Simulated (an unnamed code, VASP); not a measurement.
**TaC (TaC strained to the junction's net): VASP beside the unnamed code**

Wanted: the spread between two codes on one cell, functional and k mesh. The cell is generated by rule, not measured, and may not be a known phase. The structure shown is the end of the unnamed-code relaxation below.

Main program and level: unnamed code; plane waves, with VASP 6.6.1 beside it; PBE with D3(BJ).

### 1. Starting point

The structure is trigonal, space group R-3m (No. 166). The conventional cell has a = 3.168 Å, b = 3.168 Å, c = 7.655 Å, α = 90.00°, β = 90.00°, γ = 120.00°. Ta has 6 C at 2.23 Å nearest. Nearest to C lie 6 Ta at 2.23 Å. Farther neighbours are not listed.

### 2. The unnamed code: relaxation, PBE with D3(BJ)

The unnamed code runs on its default PAW (the set named soft_2) files.

This run makes the geometry at which the two programs are then compared.

File input.yaml:

```yaml
crystal:
  lattice:
    - [3.168, 0.0, 0.0]
    - [-1.584, 2.7435684792, 0.0]
    - [0.0, 0.0, 7.7593104968]
  atoms:
    - { symbol: Ta, position: [0.0, 0.0, 0.0] }
    - { symbol: C, position: [0.3333333333, 0.6666666667, 0.1666666667] }
    - { symbol: Ta, position: [0.6666666667, 0.3333333333, 0.3333333333] }
    - { symbol: C, position: [0.0, 0.0, 0.5] }
    - { symbol: Ta, position: [0.3333333333, 0.6666666667, 0.6666666667] }
    - { symbol: C, position: [0.6666666667, 0.3333333333, 0.8333333333] }
kpoints:
  mp_grid: { grid: [12, 12, 4] }
scf:
  occupations: { method: fermi_dirac, width: 0.1 }
  max_iter: 150
hamiltonian:
  xc: pbe
  dispersion: d3bj
relax:
  f_tol: 0.01
  max_steps: 40
  cell: { fix: [a, b, angles] }
```

Run with:

```sh
$ dft run input.yaml --threads 4 --pin off --max-ram 10240MiB --backend cpu --events-out ev --progress --plain --runs-dir out
```

Numbers of over 12 decimals in the logs are rounded to 6 here.

Log:

```text
Engine: dft, aarch64-unknown-linux-gnu
Pseudopotentials: kind: paw
Pseudopotential: Ta, paw, valence charge 13, recommended cutoff 420 eV (normal), Ta.paw
Pseudopotential: C, paw, valence charge 4, recommended cutoff 420 eV (normal), C.paw
Functional definition: PBE
  parameter kappa = 0.804
  parameter beta = 0.066725
  exchange = pbe_x(kappa = kappa, mu = beta*pi^2/3)
  correlation = pbe_c(beta = beta)
Crystal: 6 atoms, lattice volume = 67.441 Å³
Basis set: ecut = 420 eV, 1333 PW (Γ), exchange–correlation on 48×48×108 points (8 copies of the dense FFT grid, shifted against one another)
Bands: 32, of which v1, the nominal top of the filled ones, is band 26 counted from 1 (25 counted from 0)
Symmetry: 36 space group operations
Space group: R-3m (ITA 166), of the structure as read, at distance tolerance 4.1e-5 Å
k-points: 69 of 576
Non-local potential: Ta, projectors of the file, l = 0: 3, l = 1: 2, l = 2: 2, l = 3: 1
Non-local potential: C, projectors of the file, l = 0: 2, l = 1: 2, l = 2: 1
PAW form: soft (Blöchl's): semilocal exchange-correlation on the pseudo side does not see the compensation charge
PAW one-centre angular grid: Ta, 590 points (default); XC on 64 Gauss nodes
PAW one-centre angular grid: C, 110 points (default); XC on 64 Gauss nodes
Initial density: superposition of atomic densities (neutral atoms: chi_scale 0, normalization atom), corrected by the library's trained network
Initial wavefunctions: pseudopotential atomic-orbital guess
Functional: x = pbe(κ = 0.804, μ = 0.219515), c = pbe(β = 0.066725)
SCF iter   1: F=—  HF=-30555.905164 eV  |F-HF|=—  |Δ(HF+E_count)|=         —  Δρ=1.99e-3  dr2=2.23e-3  ethr=1.77e-3  ⟨swp⟩=5.3  Hψ=9026  notcnv=0
preconditioner: auto → Kerker (q_TF=auto, 2.604 Å⁻¹)  [metal: Δε(μ)=0.033 eV  Ē_g=8.304 eV  σ=0.100 eV  W_gap=0.08  n_scr=24 (ndim 8)  ℏωp=23.5 eV  f_vac=0.000  D(μ)=1.72/eV (n_scr^D=4)]
SCF iter   2: F=—  HF=-30555.904774 eV  |F-HF|=—  |Δ(HF+E_count)|=   3.90e-4  Δρ=1.01e-3  dr2=3.52e-4  ethr=4.37e-6  ⟨swp⟩=2.0  Hψ=4425  notcnv=0
SCF iter   3: F=—  HF=-30555.905007 eV  |F-HF|=—  |Δ(HF+E_count)|=   2.33e-4  Δρ=3.22e-4  dr2=3.18e-5  ethr=6.89e-7  ⟨swp⟩=2.0  Hψ=3083  notcnv=0
SCF iter   4: F=—  HF=-30555.905074 eV  |F-HF|=—  |Δ(HF+E_count)|=   6.74e-5  Δρ=5.53e-5  dr2=2.02e-6  ethr=6.24e-8  ⟨swp⟩=2.0  Hψ=2910  notcnv=0
iter 5 did not close the SCF: its close was put off for the readings that it lacked (scf_convergence_deferred on its scf_iter line)
SCF iter   5: F=-30555.905074 eV  HF=-30555.905074 eV  |F-HF|=2.99e-8  |Δ(HF+E_count)|=   1.32e-7  Δρ=1.55e-5  dr2=9.57e-8  ethr=3.96e-9  ⟨swp⟩=2.0  Hψ=3112  notcnv=0
SCF iter   6: F=-30555.905074 eV  HF=-30555.905074 eV  |F-HF|=3.17e-9  |Δ(HF+E_count)|=   4.93e-9  Δρ=3.73e-6  dr2=5.98e-9  ethr=1.88e-10  ⟨swp⟩=2.5  Hψ=6975  notcnv=0
SCF 1 converged in 6 iterations: F = -30555.905074 eV  dr2 = 5.98e-9
  greatest PAW one-centre occupation: 0.999 electrons in one spin orbital (limit 2), on the Ta atom at site 4 (counted from 0), in its partial waves of l = 0
relax step   1: F+E_penalty+E_count = -30555.90507447 eV  Δ(F+E_penalty+E_count) = +0.000e0 eV  max|allowed force component| = 1.319e-26 eV/Å  Δτ_max = 0.0000 Å  P = -7.660 GPa  Ω = 67.441 Å³  fix = [a, b, alpha, beta, gamma]  reactions: a -7.641, b -7.641 GPa  (6 SCF iters, dr2 threshold 1.00e-7 eV, accepted)
[...]
relax step   2: F+E_penalty+E_count = -30555.90020612 eV  Δ(F+E_penalty+E_count) = +4.868e-3 eV  max|allowed force component| = 6.301e-27 eV/Å  Δτ_max = 0.0000 Å  P = +2.046 GPa  Ω = 65.488 Å³  energy of the carried Pulay correction = +3.663e-3 eV  fix = [a, b, alpha, beta, gamma]  (5 SCF iters, dr2 threshold 6.00e-7 eV, rejected (line search))
[...]
relax step   3: F+E_penalty+E_count = -30555.92870329 eV  Δ(F+E_penalty+E_count) = -2.363e-2 eV  max|allowed force component| = 9.089e-28 eV/Å  Δτ_max = 0.0000 Å  P = -3.499 GPa  Ω = 66.564 Å³  energy of the carried Pulay correction = +1.630e-3 eV  fix = [a, b, alpha, beta, gamma]  reactions: a -5.114, b -5.114 GPa  (7 SCF iters, accepted)
[...]
relax step   4: F+E_penalty+E_count = -30555.92878807 eV  Δ(F+E_penalty+E_count) = -8.479e-5 eV  max|allowed force component| = 1.987e-26 eV/Å  Δτ_max = 0.0000 Å  P = -3.343 GPa  Ω = 66.533 Å³  energy of the carried Pulay correction = +1.690e-3 eV  fix = [a, b, alpha, beta, gamma]  reactions: a -5.019, b -5.019 GPa  (3 SCF iters, dr2 threshold 1.79e-7 eV, accepted)
[...]
relax step   5: F+E_penalty+E_count = -30555.92732738 eV  Δ(F+E_penalty+E_count) = +1.461e-3 eV  max|allowed force component| = 1.599e-27 eV/Å  Δτ_max = 0.0000 Å  P = -3.371 GPa  Ω = 66.533 Å³  fix = [a, b, alpha, beta, gamma]  reactions: a -5.033, b -5.033 GPa  stress off target by 4.81e-2 GPa on what of the cell is left free  SCF on the basis re-selected at this cell (its energy is not comparable with the rows above)  (5 SCF iters)
basis re-selected at this cell: Δ(F+E_penalty+E_count) = +1.461e-3 eV, ΔP = -0.028 GPa vs the last step (what re-selecting the basis moved, of the pressure what is left beyond the Pulay correction that the steps carried, after the strain that the cell walked since its last selection, with what the two solves' SCF thresholds leave and, on support functions, any second-order correction that the steps lacked; it is no m [...]
SCF converged after 5 iterations
Free energy (F): -30555.927327 eV
Harris-Foulkes:  -30555.927327 eV  (|F-HF|=7.28e-12)
Internal energy: -30555.870574 eV  (E = F + TS)
E sigma→0 (E₀):  -30555.898951 eV
Entropy (-TS):   -0.056753 eV (-9.459 meV/atom)
Fermi energy:    19.956091 eV
--- Per-component energies (eV) ---
  E_band       = -195.974189
  E_kinetic    = 1370.997538
  E_local      = -1663.594818  (includes V_loc(G=0)·N_el)
  E_nonlocal   = 122.920201
  E_hartree    = 565.518485
  E_xc         = -804.435121
  E_vxc        = -797.408009  (∫ρ·V_xc dr)
  E_paw        = -25487.792926  (= ΣΔE_a)
  E_vpaw       = -359.926548  (= ΣTr[D̂ρ^β])
  E_aug_tail   = 0.000489  (compensation charges beyond the density's cutoff)
  E_ewald      = -4656.733734
  E_disp       = -2.750688  (pairwise vdW)
  E_smearing   = -0.056753  (= −TS)
  E_closure    = 0.000000  (closes the sum)
  Σ components = -30555.927327   (vs F -30555.927327, Δ=0.00e0)
--- Forces (eV/Å), atoms counted from 1 ---
  atom   1  Ta    -0.00000000     0.00000000     0.00000000
  atom   2  C     -0.00000000    -0.00000000     0.00000000
  atom   3  Ta     0.00000000     0.00000000    -0.00000000
  atom   4  C     -0.00000000     0.00000000     0.00000000
  atom   5  Ta    -0.00000000     0.00000000     0.00000000
  atom   6  C     -0.00000000     0.00000000     0.00000000
  max |Σ_I F_I| component: 4.91e-27 eV/Å
--- Stress (GPa, compression-positive) ---
       -5.032813      -0.000000      -0.000000
       -0.000000      -5.032813      -0.000000
       -0.000000      -0.000000      -0.048060
  P = ⅓ Tr σ = -3.3712 GPa (-33.712 kbar)
--- Relaxed structure (4 steps of the walk, 3 accepted, 1 SCFs on fresh bases) ---
  F+E_penalty+E_count = -30555.92732738 eV   max|allowed force component| = 1.599e-27 eV/Å   (the final SCF, on the basis selected at the relaxed cell)
  cell:  # Å, volume = 66.5328 Å³
    - [3.168000, 0, 0]
    - [-1.584000, 2.743568, 0]
    - [0, 0, 7.654819]
  atoms:
    - { symbol: Ta, position: [0, 0, 0] }
    - { symbol: C, position: [0.333333, 0.666667, 0.166667] }
    - { symbol: Ta, position: [0.666667, 0.333333, 0.333333] }
    - { symbol: C, position: [0, 0, 0.500000] }
    - { symbol: Ta, position: [0.333333, 0.666667, 0.666667] }
    - { symbol: C, position: [0.666667, 0.333333, 0.833333] }
```

Elapsed: 9 s, on 4 threads of Arm Neoverse V1, shared host; peak memory 0.47 GiB.

### 3. VASP: single point, PBE with D3(BJ)

The same cell, functional, mesh and smearing now go to VASP, with its own data sets.

Lines of VASP's logs that name or quote its potential files are left out.

File INCAR:

```
SYSTEM = TaC
PREC = Accurate
ENCUT = 600
EDIFF = 1E-06
NELM = 120
ISMEAR = -1
SIGMA = 0.1
LREAL = .FALSE.
ALGO = Normal
GGA = PE
IVDW = 12
NBANDS = 28
LASPH = .TRUE.
LORBIT = 11
LWAVE = .FALSE.
LCHARG = .FALSE.
ISIF = 2
GGA_COMPAT = .FALSE.
KPAR = 2
```

File POSCAR:

```
TaC
1.0
    3.1680000000      0.0000000000      0.0000000000
   -1.5840000000      2.7435684792      0.0000000000
    0.0000000000      0.0000000000      7.6548186419
Ta C
3 3
Direct
    0.0000000000      0.0000000000      0.0000000000
    0.6666666667      0.3333333333      0.3333333333
    0.3333333333      0.6666666667      0.6666666667
    0.3333333333      0.6666666667      0.1666666667
    0.0000000000      0.0000000000      0.5000000000
    0.6666666667      0.3333333333      0.8333333333
```

File KPOINTS:

```
Automatic mesh
0
Gamma
12 12 4
0 0 0
```

Potentials, in the order of the species: Ta_pv and C (PBE family, release 64).

Run with:

```sh
$ mpirun -np 2 vasp_std
```

Log:

```text
[banner, memory and clock lines left out]
running    2 mpi-ranks, on    1 nodes
 distrk:  each k-point on    1 cores,    2 groups
 distr:  one band on    1 cores,    1 groups

 POSCAR found type information on POSCAR TaC
 POSCAR found :  2 types and       6 ions
 LDA part: xc-table for (Slater+PW92), standard interpolation
 POSCAR, INCAR and KPOINTS ok, starting setup
 FFT: planning ... GRIDC
 FFT: planning ... GRID_SOFT
 FFT: planning ... GRID
 WAVECAR not read
 entering main loop
       N       E                     dE             d eps       ncg     rms          rms(c)
DAV:   1     0.412849354501E+03    0.41285E+03   -0.26463E+04  3872   0.183E+03
DAV:   2    -0.535704034175E+02   -0.46642E+03   -0.45600E+03  4456   0.492E+02
DAV:   3    -0.766042157034E+02   -0.23034E+02   -0.22560E+02  4856   0.956E+01
DAV:   4    -0.770605055952E+02   -0.45629E+00   -0.45072E+00  5008   0.125E+01
DAV:   5    -0.770673276321E+02   -0.68220E-02   -0.67831E-02  5000   0.136E+00    0.423E+01
DAV:   6    -0.668084542312E+02    0.10259E+02   -0.59558E+01  4600   0.377E+01    0.171E+01
DAV:   7    -0.666716243639E+02    0.13683E+00   -0.17165E+00  4616   0.738E+00    0.799E+00
DAV:   8    -0.666308672650E+02    0.40757E-01   -0.12748E-01  4544   0.223E+00    0.593E-01
DAV:   9    -0.666276963995E+02    0.31709E-02   -0.39581E-02  5332   0.813E-01    0.235E-01
DAV:  10    -0.666271056655E+02    0.59073E-03   -0.87494E-03  4852   0.554E-01    0.861E-02
DAV:  11    -0.666270024382E+02    0.10323E-03   -0.33860E-04  5016   0.119E-01    0.315E-02
DAV:  12    -0.666269832750E+02    0.19163E-04   -0.15720E-04  4952   0.681E-02    0.118E-02
DAV:  13    -0.666269821806E+02    0.10944E-05   -0.54840E-06  4188   0.149E-02    0.265E-03
DAV:  14    -0.666269820961E+02    0.84461E-07   -0.21294E-07  2680   0.376E-03
   1 F= -.69376818E+02 E0= -.69348451E+02  d E =-.567335E-01
```

From OUTCAR (step 3):

```text
ion  position               nearest neighbor table
   1  0.000  0.000  0.000-   4 2.23   6 2.23   6 2.23   4 2.23   6 2.23   4 2.23   2 3.14   3 3.14
                             3 3.14   2 3.14   2 3.14   3 3.14
   2  0.667  0.333  0.333-   4 2.23   4 2.23   5 2.23   4 2.23   5 2.23   5 2.23   1 3.14   1 3.14
                             1 3.14   3 3.14   3 3.14   3 3.14
   3  0.333  0.667  0.667-   6 2.23   6 2.23   5 2.23   6 2.23   5 2.23   5 2.23   1 3.14   1 3.14
                             1 3.14   2 3.14   2 3.14   2 3.14
   4  0.333  0.667  0.167-   2 2.23   2 2.23   1 2.23   2 2.23   1 2.23   1 2.23
   5  0.000  0.000  0.500-   2 2.23   3 2.23   2 2.23   3 2.23   2 2.23   3 2.23
   6  0.667  0.333  0.833-   3 2.23   3 2.23   1 2.23   3 2.23   1 2.23   1 2.23

  LATTYP: Found a hexagonal cell.
 ALAT       =     3.1680000000
 C/A-ratio  =     2.4162937632

 Subroutine GETGRP returns: Found 12 space group operations
 (whereof 12 operations were pure point group operations)

The static configuration has the point symmetry D_3d.

 Found     69 irreducible k-points:

   k-points           NKPTS =     69   k-points in BZ     NKDIM =     69   number of bands    NBANDS=     28

   dimension x,y,z NGX =    28 NGY =   28 NGZ =   64
   dimension x,y,z NGXF=    56 NGYF=   56 NGZF=  128

   ENCUT  =  600.0 eV  44.10 Ry    6.64 a.u.   6.33  6.33 15.29*2*pi/ulx,y,z

   NELECT =      45.0000    total number of electrons

 k-points in reciprocal lattice and weights: Automatic mesh
   0.00000000  0.00000000  0.00000000       0.002
   0.08333333  0.00000000  0.00000000       0.010
   0.16666667  0.00000000  0.00000000       0.010
   0.25000000  0.00000000  0.00000000       0.010
   0.33333333  0.00000000  0.00000000       0.010
   0.41666667  0.00000000  0.00000000       0.010
   0.50000000  0.00000000  0.00000000       0.005
   0.08333333  0.08333333  0.00000000       0.010
   0.16666667  0.08333333  0.00000000       0.021
[...]
0.33333333  0.25000000  0.50000000       0.021
   0.33333333  0.33333333  0.50000000       0.003

 average (electrostatic) potential at core
       1 -35.3022       2 -35.3022       3 -35.3022       4 -46.7293       5 -46.7293
       6 -46.7293

 E-fermi :   8.3658

 k-point     1 :       0.0000    0.0000    0.0000
  band No.  band energies     occupation
    ...
     20       6.9668      2.00000
     21       7.1703      1.99999
     22       7.8514      1.98840
     23       7.8514      1.98840
     24       7.9564      1.96721
     25       9.0177      0.00295
     26       9.0177      0.00295
     27       9.7822      0.00000
     28       9.7823      0.00000

 k-point     2 :       0.0833    0.0000    0.0000
  band No.  band energies     occupation
    ...
     20       6.5085      2.00000
     21       6.5887      2.00000
     22       7.3070      1.99995
     23       7.8930      1.98247
     24       8.4303      0.68851
     25       8.7503      0.04190
     26       9.3285      0.00013
     27       9.7496      0.00000
     28       9.7585      0.00000

 k-point     3 :       0.1667    0.0000    0.0000
  band No.  band energies     occupation
    ...
     20       5.4160      2.00000
     21       5.6565      2.00000
     22       7.4704      1.99974
     23       7.7681      1.99494
     24       8.3712      0.97336
     25       9.1244      0.00101
     26       9.1795      0.00058
     27      10.3609      0.00000
     28      11.0691      0.00000

 Edisp (eV)   -2.74984

  Total      -1.83182    -1.83182     0.23297     0.00000     0.00000     0.00000
  in kB     -44.11203   -44.11203     5.61018     0.00000     0.00000     0.00000
  external pressure =      -27.54 kB  Pullay stress =        0.00 kB

  energy-cutoff  :      600.00
  volume of cell :       66.53
      direct lattice vectors                 reciprocal lattice vectors
     3.168000000  0.000000000  0.000000000     0.315656566  0.182244403  0.000000000
    -1.584000000  2.743568479  0.000000000     0.000000000  0.364488806  0.000000000
     0.000000000  0.000000000  7.654818642     0.000000000  0.000000000  0.130636668

 POSITION                                       TOTAL-FORCE (eV/Angst)
 -----------------------------------------------------------------------------------
      0.00000      0.00000      0.00000        -0.000000      0.000000     -0.000000
      1.58400      0.91452      2.55161         0.000000      0.000000      0.000000
     -0.00000      1.82905      5.10321        -0.000000      0.000000     -0.000000
     -0.00000      1.82905      1.27580        -0.000000      0.000000     -0.000000
      0.00000      0.00000      3.82741        -0.000000      0.000000     -0.000000
      1.58400      0.91452      6.37902         0.000000     -0.000000     -0.000000
 -----------------------------------------------------------------------------------
    total drift:                               -0.000000      0.000000      0.000000

  FREE ENERGIE OF THE ION-ELECTRON SYSTEM (eV)
  ---------------------------------------------------
  free  energy   TOTEN  =       -69.3768179869 eV

  energy  without entropy=      -69.3200844709  energy(sigma->0) =      -69.34845123

 total charge
# of ion       s       p       d       tot
------------------------------------------
    1        0.301   6.271   2.383   8.955
    2        0.301   6.271   2.383   8.955
    3        0.301   6.271   2.383   8.955
    4        0.863   1.584   0.000   2.447
    5        0.863   1.584   0.000   2.447
    6        0.863   1.584   0.000   2.447
--------------------------------------------------
tot          3.494  23.566   7.148  34.207

[... 3 further parts left out ...]
```

This run has no spin polarisation. Its electron count is odd, so without a moment it is a metal by construction. Dispersion corrections of this kind ignore metallic screening and tend to overbind metals.

### 4. Comparison

Known differences besides the potentials themselves: the data sets hold 51 valence electrons in the unnamed code (on its default PAW (the set named soft_2) files) and 45 in VASP; the cutoff is 420 eV in the unnamed code and 600 eV in VASP; the unnamed code's pressure holds a Pulay correction, VASP's none. Total energies have different zeros and are not compared.

The two programs side by side:

| quantity | unnamed code | VASP | difference |
| --- | --- | --- | --- |
| pressure (GPa) | -3.37 | -2.75 | -0.62 |

### 5. What came out

```
difference in pressure (single point, PBE with D3(BJ)) : -0.62 GPa
```

In words: The difference in pressure is -0.62 GPa (single point, PBE with D3(BJ)), within the 1 GPa picked in this series as the mark of a large difference. The data sets hold unlike numbers of valence electrons (51 in the unnamed code and 45 in VASP), so part of the differences may come from the potentials. Such differences can come from data sets, numerical settings and the points named under the comparisons, not from the functional's error against experiment.

[Lines on the potential files, build, host, timing and source positions are cut from VASP's logs without a mark.]

[Logs are printed without paths, hosts, clocks, repeated set-up lines and the standing remarks that a program may print on its own settings, such as how far it seeks lower states.]

[Hosts, paths, dates, database ids (printed as entryN), source tags and the programs' standing remarks are cut or masked in the printed files.]

[VASP runs that did not converge can be left out without a line of their own.]
